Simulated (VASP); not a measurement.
# Ta (space group Fm-3m): computed properties

The numbers are results of PBEsol GGA, VASP's PBE PAW potentials (set 64) (plane waves; VASP), not measurements.

- space group: Fm-3m (225)
- cell: a = b = c = 4.176 Å, α = β = γ = 90.00°
- volume per atom: 18.20 Å³/atom
- band gap (over mesh and band path): none (metal, semimetal or under 0.01 eV)
- band gap with spin-orbit coupling: none (metallic)
- density: 16.51 g/cm³
- C11: 96.9 GPa
- C12: 255 GPa
- C44: 71.2 GPa

```
Ta
1.0
    0.00000     2.08790     2.08790
    2.08790     0.00000     2.08790
    2.08790     2.08790     0.00000
Ta
1
Cartesian
  0.00000   0.00000   0.00000
```

Finite-difference elastic constants of metals are sensitive to mesh and smearing; shear constants can be off by tens of GPa. Unless said otherwise, spin-orbit coupling is left out, though it shifts the bands of the heavy elements here.

The structure comes from a measured Ta entry (Fm-3m) of the Crystallography Open Database, whose conditions weren't checked. It was relaxed first. Symmetry was kept in the relaxation. This fcc form isn't tantalum's stable phase, which is bcc: C11 lies below C12, so the fcc crystal is mechanically unstable against a tetragonal shear.
